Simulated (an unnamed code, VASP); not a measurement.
# Be2TeF: VASP beside the unnamed code

```
Be Te F
1.0
     4.03174    0.00000    0.00000
    -2.01587    3.49159    0.00000
     0.00000    0.00000    5.30843
Be Te F
2 1 1
Direct
  0.00000 0.00000 0.42507
  0.33333 0.66667 0.77432
  0.00000 0.00000 0.93733
  0.33333 0.66667 0.48400
```

Alike in both runs: functional PBE; k mesh 15 × 15 × 10; occupations gaussian, width 0.1 eV; no spin polarisation.

The unnamed code relaxed the structure, and its values are those at the end. VASP's run is a single point on that final structure, the one shown.

|  | VASP | unnamed code |
| --- | --- | --- |
| version | VASP 6.6.1 | unnamed code |
| potentials or method | VASP PAW PBE potentials, release 64 (Be, Te, F) | scalar-relativistic, plane waves, PAW |
| plane-wave cutoff (eV) | 520 | 420 |
| valence electrons in the cell | 17 | 27 |

The unnamed code gave:

| Property | Result |
| --- | --- |
| gap on the k mesh at the Fermi level (eV) | none |
| pressure (GPa) | 0.0 |
| rms of the force components (eV/Å) | 0.000 |

**Question.** Estimate VASP's values.

**Answer.** gap on the k mesh at the Fermi level (eV): none; pressure (GPa): 0.1; rms of the force components (eV/Å): 0.032.

A gap of «none» marks a metal or a gap that the smearing closes. The two sets of potentials don't hold the same shells in valence.

Caveats: an odd number of electrons without spin polarisation forces a metal; a magnetic or distorted state may lie lower. Spin-orbit coupling is left out, which matters for the levels of Te.

Cost of the runs:

|  | VASP | unnamed code |
| --- | --- | --- |
| wall time | not given | 256 s |
| run on | 1 core | 1 thread |
| processor | Intel Xeon Platinum 8259CL (Skylake/Cascade Lake) | Intel Xeon Platinum 8488C (Sapphire Rapids) |
| launch command | `mpirun -np 1 vasp_std > vasp.out` | `dft run input.yaml --threads 1 --pin off --max-ram 2048MiB --backend cpu --events-out ev --progress --plain --runs-dir out` |

Each run was timed once on a shared host, so it is rough. The unnamed code's time covers its whole relaxation, of 8 steps. The unnamed code was a development build.
